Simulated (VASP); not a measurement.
Consider the following.

```
CELL_PARAMETERS angstrom
      0.00000     3.70694     3.70694
      3.70694     0.00000     3.70694
      3.70694     3.70694     0.00000
ATOMIC_POSITIONS crystal
  K  0.75569 0.74810 0.74974
  K  0.25261 0.24743 0.25040
  S  0.99170 0.00448 0.99986
```

Level of theory: PBE GGA, VASP's PBE PAW potentials (set 64) (plane waves; VASP 6.6.1). Run with 300 eV cut-off, 4×4×4 Γ-centred mesh shifted by (0.5, 0.5, 0.5), Gaussian smearing of 0.010 eV, potentials K_sv S.

Q: Predict the energy per atom (σ→0).

A: 
```json
{
  "energy per atom (σ→0)": "-302.7 kJ/mol of atoms"
}
```

The structure comes from a computed database's K2S entry; how it stands against other phases isn't given here. The cell was not relaxed at this level, atoms are displaced from their ideal sites.
